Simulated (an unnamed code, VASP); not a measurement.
# Cross-check of TiTe2 between VASP and the unnamed code, part 3 of 3

Wanted: the spread between two codes on one cell, functional and k mesh. The cell is taken from a series of runs on this material, whose earlier steps may have relaxed, scaled, displaced or heated it; both programs get it as it stands.

VASP 6.6.1 and the unnamed code.

So far: Starting point; the unnamed code: zone-centre phonons, PBE, pair 1; VASP: zone-centre phonons, PBE, pair 1; Side by side.

### Step 5. The unnamed code: zone-centre phonons, PBE, pair 2

Level of this step: the unnamed code beside VASP: Kohn-Sham DFT, plane waves, PBE (unnamed code).

Second derivatives magnify differences that forces hide, and they need a tight electronic threshold.

The cell is taken from a series of runs on this material, whose earlier steps may have relaxed, scaled, displaced or heated it; both programs get it as it stands.

File input.yaml:

```yaml
crystal:
  lattice:
    - [3.785347272, 0.0, 0.0]
    - [-1.892673636, 3.2782068997, 0.0]
    - [0.0, 0.0, 31.0]
  atoms:
    - { symbol: Ti, position: [0.3333333333, 0.6666666667, 0.3225806452] }
    - { symbol: Te, position: [0.6666666667, 0.3333333333, 0.3798600783] }
    - { symbol: Te, position: [0.6666666667, 0.3333333333, 0.265301212] }
  periodic: [true, true, false]
kpoints:
  mp_grid: { grid: [12, 12, 1] }
hamiltonian:
  xc: pbe
  pseudopotentials: { kind: paw, paw: { folder: soft_1 } }
scf:
  occupations: { method: fixed }
output:
  eigenvalues: true
phonons:
  method: dfpt
```

Run with:

```sh
$ dft run input.yaml --threads 4 --pin off --max-ram 16384MiB --backend cpu --events-out ev --progress --plain --runs-dir out
```

Numbers of over 12 decimals in the logs are rounded to 6 here.

Output:

```text
[...]
Crystal: 3 atoms, lattice volume = 384.684 Å³
Basis set: ecut = 420 eV, 7555 PW (Γ), exchange–correlation on 54×54×432 points (8 copies of the dense FFT grid, shifted against one another)
Bands: 27, of which v1, the nominal top of the filled ones, is band 22 counted from 1 (21 counted from 0)
Symmetry: 12 space group operations
[...]
k-point 2: bands = [... 18 lower, -6.5081, -6.0347, -5.7758, -5.7314, -4.6157, -3.2269, -3.1813, -2.9537, ... 1 higher]
  k-point 42: bands = [... 18 lower, -7.8804, -7.3843, -7.2158, -5.8960, -4.7682, -3.6450, -3.4582, -3.0112, ... 1 higher]
[...]
ASR residual: 1.707e-4 → 0.000e0 eV/Å²; symmetrization residual: 4.050e-5 eV/Å²
[...]
ASR residual per site (eV/Å²): 1.71e-4 5.77e-5 5.38e-5
  Γ frequencies (cm⁻¹): 0.00 0.00 0.00 54.80 54.80 146.64 191.25 191.25 249.03
[...]
[key lines of the parts left out:]
SCF converged after 11 iterations
Free energy (F): -16461.540275 eV
Fermi energy:    -5.403527 eV
```

Run time: 93 s. Hardware: 4 threads of Arm Neoverse V1, shared host; peak memory 1.8 GiB.

### Step 6. VASP: zone-centre phonons, PBE, pair 2

The same cell, functional and mesh now go to VASP, with its own data sets.

File INCAR:

```
SYSTEM = TiTe2
PREC = Accurate
ENCUT = 500
EDIFF = 1E-08
NELM = 120
ISMEAR = 0
SIGMA = 0.01
LREAL = .FALSE.
ALGO = Normal
GGA = PE
NBANDS = 18
LASPH = .TRUE.
LORBIT = 11
LWAVE = .FALSE.
LCHARG = .FALSE.
ISIF = 2
IBRION = 8
GGA_COMPAT = .FALSE.
EFERMI = MIDGAP
NELMDL = -8
KPAR = 2
```

File POSCAR:

```
TiTe2
1.0
    3.7853472720      0.0000000000      0.0000000000
   -1.8926736360      3.2782068997      0.0000000000
    0.0000000000      0.0000000000     31.0000000000
Ti Te
1 2
Direct
    0.3333333333      0.6666666667      0.3225806452
    0.6666666666      0.3333333334      0.3798600783
    0.6666666666      0.3333333334      0.2653012120
```

File KPOINTS:

```
Automatic mesh
0
Gamma
12 12 1
0 0 0
```

PAW data sets: Ti_sv and Te (PBE family, release 64).

Run with:

```sh
$ mpirun -np 2 vasp_std
```

Output:

```text
[... set-up lines as in an earlier step ...]
 entering main loop
       N       E                     dE             d eps       ncg     rms          rms(c)
DAV:   1     0.146634482903E+03    0.14663E+03   -0.98054E+03   836   0.929E+02
DAV:   2     0.715412396529E+00   -0.14592E+03   -0.14372E+03   958   0.217E+02
DAV:   3    -0.171832503688E+02   -0.17899E+02   -0.17819E+02  1274   0.710E+01
DAV:   4    -0.182338107534E+02   -0.10506E+01   -0.10465E+01   972   0.165E+01
[...]
DAV:  31    -0.158758464468E+02   -0.74152E-07   -0.38525E-11   528   0.184E-04    0.464E-05
DAV:  32    -0.158758464726E+02   -0.25723E-07    0.54211E-10   464   0.103E-04    0.213E-05
DAV:  33    -0.158758464793E+02   -0.67371E-08    0.88208E-10   398   0.459E-05
   1 F= -.15875846E+02 E0= -.15875846E+02  d E =-.115781E-76
 Linear response reoptimize wavefunctions to high precision
DAV:   1    -0.158758464860E+02   -0.67307E-08    0.88154E-10   532   0.281E-05
DAV:   2    -0.158758464860E+02    0.72760E-11    0.92308E-10   398   0.109E-05
 Linear response DOF=           4
 Linear response progress:
[...]
RMM:  12    -0.420007376177E-01   -0.79320E-08    0.22181E-07  7199   0.265E-04    0.196E-05
RMM:  13    -0.420007475816E-01   -0.99638E-08   -0.10507E-07  7241   0.143E-04    0.111E-05
RMM:  14    -0.420007484271E-01   -0.84553E-09    0.72592E-08  7052   0.829E-05    0.363E-06
 first order change of Fermi-energy  -0.48359E+00
 force on displaced ion       2 direction 1 :  -2.058   0.001   0.002
 Linear response progress:
  Degree of freedom:   4/  4
       N       E                     dE             d eps       ncg     rms          rms(c)
RMM:   1    -0.810069848507E-01   -0.81007E-01    0.36320E-02  1583   0.117E+00
RMM:   2    -0.798445826989E-01    0.11624E-02   -0.45403E-03  1469   0.325E-01    0.113E-01
RMM:   3    -0.800354890545E-01   -0.19091E-03   -0.10137E-03  1302   0.229E-01    0.131E-01
RMM:   4    -0.798205225190E-01    0.21497E-03   -0.37586E-04  1306   0.167E-01    0.491E-02
[...]
RMM:  15    -0.798842019107E-01   -0.32948E-06   -0.20369E-07  1549   0.189E-04    0.198E-05
RMM:  16    -0.798842276804E-01   -0.25770E-07   -0.64741E-09  1638   0.112E-04    0.257E-05
RMM:  17    -0.798842369970E-01   -0.93167E-08   -0.76998E-10  1693   0.598E-05    0.830E-06
 first order change of Fermi-energy   0.72881E+00
 force on displaced ion       2 direction 3 :   0.000  -0.000  -7.372
 Linear response finished
```

Parts of OUTCAR (step 6):

```text
  Total       -0.5605028     -0.5605028      0.0391453      0.0000000      0.0000000      0.0000000
  in kB       -2.3344499     -2.3344499      0.1630372      0.0000000      0.0000000      0.0000000
  external PRESSURE =      -1.5019542 kB  Pullay stress =       0.0000000 kB

 POSITION                                       TOTAL-FORCE (eV/Angst)
 -----------------------------------------------------------------------------------
     -0.00000      2.18547     10.00000        -0.000000      0.000000     -0.000000
      1.89267      1.09274     11.77566         0.000000     -0.000000      0.014979
      1.89267      1.09274      8.22434         0.000000     -0.000000     -0.014979
 -----------------------------------------------------------------------------------
    total drift:                                0.000001     -0.000001     -0.000007

[... 2 further parts left out ...]
```

### Step 7. Comparison

What differs besides the data sets and the points named for the pairs above, as far as they apply: fixed occupations in the unnamed code, narrow Gaussian smearing in VASP; the data sets hold 44 valence electrons in the unnamed code (on its PAW soft_1 files) and 24 in VASP. Total energies have different zeros and are not compared.

The two programs side by side:

| quantity | unnamed code | VASP | difference |
| --- | --- | --- | --- |
| optical mode 1 to 2 (cm⁻¹) | 54.8 | 54.6 | +0.37 % |
| optical mode 3 (cm⁻¹) | 146.6 | 146.9 | -0.17 % |
| optical mode 4 to 5 (cm⁻¹) | 191.2 | 191.7 | -0.22 % |
| optical mode 6 (cm⁻¹) | 249.0 | 249.6 | -0.21 % |

Modes are paired by rising frequency, not by their patterns, so a pair may set unlike modes beside each other; they are those without the splitting of longitudinal modes. Where the cell holds vacuum, a pressure given here is an average over it and none of the material.

### Step 8. Outcome

```json
{"r.m.s. difference of the optical zone-centre modes, each program's sorted by frequency (zone-centre phonons, PBE, pair 1)": "0.30 cm⁻¹", "r.m.s. difference of the optical zone-centre modes, each program's sorted by frequency (zone-centre phonons, PBE, pair 2)": "0.36 cm⁻¹"}
```

In words: The r.m.s. difference of the optical zone-centre modes, each program's sorted by frequency is 0.30 cm⁻¹ (zone-centre phonons, PBE, pair 1). The data sets hold unlike numbers of valence electrons (44 in the unnamed code and 24 in VASP), so part of the differences may come from the potentials. How closely two codes agree says nothing of how well the functional describes the real material.

[Lines on the potential files, build, host, timing and source positions are cut from VASP's logs without a mark.]

[Logs are printed without paths, hosts, clocks, repeated set-up lines and the standing remarks that a program may print on its own settings, such as how far it seeks lower states.]

[Hosts, paths, dates, database ids (printed as entryN), source tags and the programs' standing remarks are cut or masked in the printed files.]

[VASP runs that did not converge can be left out without a line of their own.]
